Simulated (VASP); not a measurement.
Data:

```
CELL_PARAMETERS angstrom
      0.00000     2.32000     2.32000
      2.32000     0.00000     2.32000
      2.32000     2.32000     0.00000
ATOMIC_POSITIONS crystal
  Hf 0.98491 0.01509 0.03664
  C  0.50000 0.50000 0.50000
```

Level of theory: PBE GGA, VASP's PBE PAW potentials (set 64) (plane waves; VASP). Settings: 520 eV cut-off, 10×10×10 Γ-centred mesh, first-order Methfessel-Paxton smearing of 0.10 eV, potentials Hf_pv C.

### Question
The ions, cell shape and volume are relaxed. What does this cell relax into?

### Answer

```
CELL_PARAMETERS angstrom
     -0.00008     2.32341     2.32329
      2.32407    -0.00010     2.32329
      2.32399     2.32331     0.00000
ATOMIC_POSITIONS crystal
  Hf 0.99248 0.00752 0.01823
  C  0.49244 0.50756 0.51841
```
Space group Fm-3m (225), at a tolerance of 0.03 Å.

### Question
How do energy and volume change from the first to the last step?

### Answer
The energy (σ→0) changes by -31.4 meV/atom and the volume by +0.5 %, in 9 ionic steps.

The compound is HfC in the rock salt structure. In the starting cell atoms are displaced from their ideal sites. This run relaxes it. Symmetry was kept, so distortions that lower it aren't found.
